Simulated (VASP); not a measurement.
Method: HSE06 screened hybrid, VASP's PBE PAW potentials (set 64) (plane waves; VASP 6.6.1).

VASP input:

**KPOINTS**
```
Automatic mesh
0
Gamma
1 1 1
0 0 0
```

INCAR:
```
# general
SYSTEM    =  Ga36N35S
PREC      =  Normal
ENCUT     =  400
LREAL     =  Auto
LASPH     =  .TRUE.   # aspherical one-centre terms
ISYM      =  0
NELECT    =  288.0

# electronic loop
EDIFF     =  1E-5   # SCF stop (eV)
NELM      =  50
NELMIN    =  4
ALGO      =  Normal   # blocked Davidson
LMAXMIX   =  4

# smearing
ISMEAR    =  0
SIGMA     =  0.05

# functional
GGA       =  PE
LHFCALC   =  .TRUE.
AEXX      =  0.25
HFSCREEN  =  0.2
PRECFOCK  =  Fast

# ions
ISIF      =  0

# output
LWAVE     =  .FALSE.
LCHARG    =  .FALSE.
```

### POSCAR
```
Ga36N35S
21.1125680
  0.2305886187  -0.3993911976   0.0000000000
  0.2305886187   0.3993911976   0.0000000000
  0.0000000000   0.0000000000   0.4999999991
Ga N S
36 35 1
Direct
  0.2219783410   0.1106586171   0.2491398273
  0.1099307471   0.2215040176   0.0015218734
  0.2186373138   0.1093230852   0.7525163200
  0.1099687847   0.2215306775   0.5009478781
  0.2219606313   0.4442795831   0.2491004265
  0.1114845696   0.5560036702   0.0010440689
  0.2188275026   0.4425885813   0.7525622040
  0.1109535531   0.5552847475   0.4998086542
  0.2221916554   0.7776286701   0.2501623165
  0.1113600641   0.8885964220   0.0010955029
  0.2221133326   0.7776636927   0.7506246043
  0.1109292222   0.8887839098   0.4998249199
  0.5551177330   0.1105198861   0.2490760417
  0.4424169045   0.2182580618   0.9949306354
  0.5569879425   0.1092510516   0.7525661493
  0.4289860182   0.1916946818   0.5108430559
  0.5556718997   0.4441868814   0.2169753959
  0.4425019231   0.5570814979   0.9951092515
  0.5555159703   0.4442428628   0.7502123304
  0.4290599663   0.5703597057   0.5107787832
  0.5550773591   0.7773567825   0.2490307816
  0.4438851203   0.8884281100   0.0010712080
  0.5569842357   0.7808039302   0.7525578897
  0.4442937634   0.8886611640   0.4998427574
  0.8885442028   0.1109306336   0.2510243078
  0.7781338716   0.2218322727   0.0015757614
  0.8885077854   0.1110216527   0.7506732007
  0.7778598600   0.2218085114   0.5008619812
  0.8892577309   0.4447504727   0.2490735077
  0.7816479638   0.5575084804   0.9949081850
  0.8905553248   0.4427617014   0.7525749737
  0.8081698421   0.5706949358   0.5108601771
  0.8892049064   0.7778603834   0.2491315209
  0.7781137781   0.8896720246   0.0015491195
  0.8905075206   0.7810929437   0.7524929590
  0.7777771265   0.8892801156   0.5008579898
  0.2190453882   0.1084417923   0.4379583098
  0.1108857900   0.2219173269   0.1898947335
  0.2199571849   0.1100776304   0.9390709500
  0.1107404106   0.2219963653   0.6885965420
  0.2189799058   0.4436606846   0.4379561691
  0.1112963712   0.5556489844   0.1890620506
  0.2200549905   0.4430110414   0.9391108043
  0.1111676539   0.5555293754   0.6880560314
  0.2220598655   0.7776276743   0.4386893093
  0.1112160479   0.8886581656   0.1891002511
  0.2221981036   0.7777254723   0.9386081212
  0.1110683054   0.8887535564   0.6880244988
  0.5556870920   0.1083596288   0.4379070795
  0.4421240596   0.2177122283   0.1827151471
  0.5566250835   0.1100106586   0.9391223582
  0.4427513715   0.2191621690   0.6942909445
  0.4422646420   0.5570818562   0.1828707852
  0.5556310076   0.4442618462   0.9388909572
  0.4429206488   0.5566853995   0.6941980763
  0.5557477418   0.7804291968   0.4379110440
  0.4441475325   0.8884917319   0.1890749194
  0.5566034112   0.7796125231   0.9391241201
  0.4442470978   0.8886356235   0.6880717520
  0.8885041548   0.1108750622   0.4391371369
  0.7775352076   0.2223064650   0.1899632655
  0.8885800522   0.1109751373   0.9390189793
  0.7775044542   0.2222316401   0.6885245743
  0.8913165929   0.4439036253   0.4379172983
  0.7820718430   0.5577232394   0.1827075358
  0.8899258765   0.4433007121   0.9390897831
  0.7806428603   0.5570049436   0.6942855404
  0.8912431709   0.7806158790   0.4379452327
  0.7775252744   0.8885430424   0.1899163325
  0.8898795620   0.7799809478   0.9390384033
  0.7775334397   0.8887286921   0.6885162447
  0.5555433388   0.4442592646   0.4347121586
```

POTCAR, in this order: Ga N S (PBE.64 set). Program: vasp_gam. Read from the step before: WAVECAR.

Output of the run:

### OSZICAR
```
       N       E                     dE             d eps       ncg     rms          rms(c)
DAV:   1    -0.526369694150E+03   -0.52637E+03   -0.22652E+01   367   0.125E+01    0.970E+00
DAV:   2    -0.526535409069E+03   -0.16571E+00   -0.72169E-01   436   0.145E+00    0.667E+00
DAV:   3    -0.526488359033E+03    0.47050E-01   -0.17641E-02   412   0.357E-01    0.390E+00
DAV:   4    -0.526468569529E+03    0.19790E-01   -0.16206E-02   412   0.239E-01    0.221E+00
DAV:   5    -0.526462796012E+03    0.57735E-02   -0.39726E-03   420   0.119E-01    0.122E+00
DAV:   6    -0.526460644205E+03    0.21518E-02   -0.80425E-04   412   0.676E-02    0.678E-01
DAV:   7    -0.526459916510E+03    0.72770E-03   -0.34602E-04   412   0.465E-02    0.376E-01
DAV:   8    -0.526459683243E+03    0.23327E-03   -0.10214E-04   412   0.252E-02    0.209E-01
DAV:   9    -0.526459609773E+03    0.73470E-04   -0.34987E-05   316   0.141E-02    0.116E-01
DAV:  10    -0.526459589607E+03    0.20166E-04   -0.14472E-05   252   0.922E-03    0.633E-02
DAV:  11    -0.526459585811E+03    0.37954E-05   -0.62252E-06   220   0.495E-03
   1 F= -.52645959E+03 E0= -.52645959E+03  d E =-.277991E-17
```

**OUTCAR**
```
------------------------ aborting loop because EDIFF is reached ----------------------------------------
  volume of cell :      866.68
      direct lattice vectors                 reciprocal lattice vectors
     4.868317893 -8.432173817  0.000000000     0.102704879 -0.059296690  0.000000000
     4.868317893  8.432173817  0.000000000     0.102704879  0.059296690  0.000000000
     0.000000000  0.000000000 10.556283981     0.000000000  0.000000000  0.094730305
 POSITION                                       TOTAL-FORCE (eV/Angst)
 -----------------------------------------------------------------------------------
      1.61938     -0.93867      2.62999        -0.035250      0.001291     -0.052922
      1.61353      0.94081      0.01607        -0.001274      0.005107     -0.023828
      1.59662     -0.92176      7.94378         0.002732     -0.007742      0.006147
      1.61384      0.94071      5.28815        -0.030077      0.015540     -0.019120
      3.24347      1.87463      2.62957        -0.021567      0.024227     -0.053676
      3.24954      3.74826      0.01102        -0.019749     -0.007182     -0.021822
      3.21998      1.88679      7.94426         0.001684      0.004436     -0.000933
      3.24346      3.74668      5.27612        -0.012133     -0.010363     -0.033114
      4.86744      4.68354      2.64078         0.000178      0.005942     -0.032896
      4.86811      6.55379      0.01156        -0.004212      0.016303     -0.019329
      4.86723      4.68450      7.92381         0.001670     -0.002806     -0.031236
      4.86692      6.55901      5.27629        -0.000162      0.021064     -0.036320
      3.24054     -3.74893      2.62932        -0.008273     -0.027120     -0.048379
      3.21638     -1.89015     10.50277        -0.019247     -0.009527      0.002443
      3.24346     -3.77540      7.94430        -0.001523      0.005509      0.000851
      3.02167     -2.00088      5.39260        -0.010562     -0.034060     -0.042906
      4.86763     -0.94006      2.29045        -0.012135      0.000686     -0.101863
      4.86629      0.96615     10.50466         0.002955      0.022945     -0.010239
      4.86714     -0.93827      7.91945         0.004615      0.007518      0.048628
      4.86549      1.19146      5.39193         0.005887      0.053273     -0.040905
      6.48671      1.87430      2.62884         0.032459      0.027036     -0.042775
      6.48612      3.74846      0.01131         0.013345     -0.006934     -0.022549
      6.51278      1.88729      7.94421         0.005572     -0.000768     -0.002865
      6.48925      3.74698      5.27648         0.026800     -0.010404     -0.037890
      4.86576     -6.55697      2.64988        -0.000053     -0.005587     -0.005801
      4.86815     -4.69083      0.01663        -0.008969     -0.010570     -0.025041
      4.86603     -6.55590      7.92432         0.000122     -0.012758     -0.022135
      4.86670     -4.68872      5.28724        -0.013900     -0.035632     -0.024202
      6.49438     -3.74816      2.62929         0.005698     -0.037443     -0.051607
      6.51944     -1.88998     10.50253         0.013386     -0.009295      0.000250
      6.49101     -3.77587      7.94440         0.004971      0.009375     -0.004135
      6.71275     -2.00243      5.39279         0.036229     -0.025896     -0.042308
      8.11580     -0.93888      2.62990         0.031132      0.004456     -0.059564
      8.11931      0.94068      0.01635         0.000009      0.002614     -0.027196
      8.13788     -0.92260      7.94353        -0.006451      0.005999      0.005465
      8.11576      0.94021      5.28720         0.042595      0.015066     -0.015763
      1.59431     -0.93263      4.62321        -0.002515     -0.075743      0.103901
      1.62019      0.93624      2.00458         0.014997     -0.002588      0.019366
      1.60671     -0.92652      9.91310        -0.009824     -0.019419     -0.006044
      1.61987      0.93813      7.26902        -0.006225      0.003681      0.038038
      3.22595      1.89455      4.62319         0.074974      0.033446      0.100112
      3.24690      3.74686      1.99579        -0.001193      0.002137      0.027126
      3.22802      1.88000      9.91352         0.012616      0.017672     -0.002638
      3.24569      3.74694      7.26331        -0.001930      0.007380      0.039853
      4.86680      4.68464      4.63093        -0.007099     -0.003692      0.039766
      4.86771      6.55553      1.99620        -0.004081     -0.000794      0.027866
      4.86795      4.68430      9.90821        -0.004453     -0.003253      0.037609
      4.86745      6.55758      7.26298        -0.001587     -0.005576      0.038930
      3.23279     -3.77194      4.62267        -0.070991      0.041482      0.110709
      3.21229     -1.89228      1.92879         0.088429      0.049253      0.005620
      3.24539     -3.76593      9.91364        -0.017242      0.002535     -0.008081
      3.22241     -1.88534      7.32913        -0.046814     -0.030213     -0.105361
      4.86514      0.96816      1.93044         0.005430     -0.064658     -0.005889
      4.86780     -0.93908      9.91120        -0.001119      0.007102      0.007971
      4.86640      0.95928      7.32815        -0.002087      0.060178     -0.095687
      6.50493      1.89455      4.62271        -0.080748      0.040781      0.100150
      6.48771      3.74679      1.99593        -0.004667     -0.000945      0.024819
      6.50512      1.88045      9.91366        -0.015847      0.009397     -0.001653
      6.48890      3.74716      7.26348        -0.003753      0.008559      0.039357
      4.86530     -6.55710      4.63566        -0.000503     -0.001712      0.025476
      4.86755     -4.68179      2.00531        -0.001417      0.002134      0.013014
      4.86615     -6.55690      9.91255         0.006358     -0.004115      0.042448
      4.86703     -4.68216      7.26826         0.000376     -0.020754      0.042082
      6.50028     -3.77266      4.62278         0.074396      0.045848      0.102858
      6.52255     -1.89175      1.92871        -0.084094      0.042118      0.002240
      6.49057     -3.76602      9.91330         0.012065      0.003842     -0.002039
      6.51209     -1.88575      7.32908         0.042231     -0.034407     -0.103290
      8.13914     -0.93283      4.62307         0.003198     -0.085578      0.103080
      8.11095      0.93612      2.00481        -0.008863     -0.001691      0.018594
      8.12941     -0.92668      9.91276        -0.000552     -0.019276     -0.000986
      8.11189      0.93762      7.26817         0.014299      0.005112      0.044838
      4.86736     -0.93837      4.58894         0.001733     -0.002542      0.065380
 -----------------------------------------------------------------------------------
    total drift:                                0.026220      0.016912      0.373924
  FREE ENERGIE OF THE ION-ELECTRON SYSTEM (eV)
  ---------------------------------------------------
  free  energy   TOTEN  =      -526.4595858113 eV

  energy  without entropy=     -526.4595858113  energy(sigma->0) =     -526.45958581

  exchange ACFDT corr.  =         0.00000000  see jH, gK, PRB 81, 115126
```
(Selected blocks of OUTCAR.)

The cell is charged, with a uniform compensating background. The supercell is sampled at Γ alone, which is coarse: total energies, pressure and levels can be off, energies of defects by several tenths of an eV.

The cell is a supercell with a defect, built from GaN (wurtzite): S_N, charge +1. The cell's shape comes from a PBE relaxation. The run is not spin-polarised, so no state with unpaired spins was tried.
